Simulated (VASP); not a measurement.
Input:

```xyz
2
Lattice="0.0000 3.0789 3.0789 2.9605 0.0000 3.0789 2.9605 3.0789 0.0000" Properties=species:S:1:pos:R:3 pbc="T T T"
Cd     0.0000     0.0000     0.0000
S      1.4803     1.5395     1.5395
```

Calculation: PBE GGA, VASP's PBE PAW potentials (set 64) (plane waves; VASP). Settings: 480 eV cut-off, 8×8×8 Γ-centred mesh, Gaussian smearing of 0.050 eV, potentials Cd S.

Question: What does the run give for the energy per atom (σ→0), pressure, band gap (on the k-mesh) with the smallest direct gap where there is one?

Answer: 
```yaml
band gap (on the k-mesh): 0.80 eV
smallest direct gap (on the k-mesh): 0.80 eV
energy per atom (σ→0): -3.052 eV/atom
pressure: -3.25 GPa
```

Total energies compare only between runs with the same potentials, cut-off and functional.

The compound is CdS in the zinc blende structure, a metastable form; wurtzite is the usual one. This cell was strained or had an atom moved on purpose.
